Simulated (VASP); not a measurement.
```
YB2
1.0
   -1.71970     1.71970     4.20904
    1.71970    -1.71970     4.20904
    1.71970     1.71970    -4.20904
Y B
1 2
Direct
  0.00000   0.00000   0.00000
  0.33530   0.33530   0.00000
  0.66470   0.66470   0.00000
```

The base run (VASP): PBE GGA, plane waves, VASP's PBE PAW potentials (set 64). Settings: 520 eV cut-off, 11×11×11 Γ-centred mesh, first-order Methfessel-Paxton smearing of 0.10 eV, potentials Y_sv B.

One setting is varied; ΔE counts from the most expensive setting, KSPACING = 0.2. Its full mesh is no denser than the base run's, so it is no converged limit, and differences of about 1 meV/atom don't rank the settings. The base run took about 2 core-minutes. Times come from single runs on busy shared machines, so they are rough: good to a factor of about 2.

Pressures at a finite cut-off, here 520 eV, hold a Pulay part, which this task's highest cut-off puts under 0.2 GPa.

| setting | cost over the base run | electronic steps | ΔE (meV/atom) | pressure (GPa) |
|---|---|---|---|---|
| KGAMMA = .TRUE., KSPACING = 0.5, KPOINTS file removed | about 1/3 | 15 | 11.6 | -8.43 |
| KGAMMA = .FALSE., KSPACING = 0.35, KPOINTS file removed | within a factor of 2 | 14 | 1.6 | -8.32 |
| KGAMMA = .TRUE., KSPACING = 0.3, KPOINTS file removed | within a factor of 2 | 14 | -0.5 | -8.38 |
| base run | reference | 14 | -0.9 | -8.32 |
| KGAMMA = .TRUE., KSPACING = 0.2, KPOINTS file removed | about 3 times | 14 | 0.0 | -8.30 |

Left out are runs that failed, have no time on record or changed the cell.

The structure was generated: YB2 was put into the MoSi2 type (I4/mmm), which need not be its known phase. The cell was not relaxed at this level.
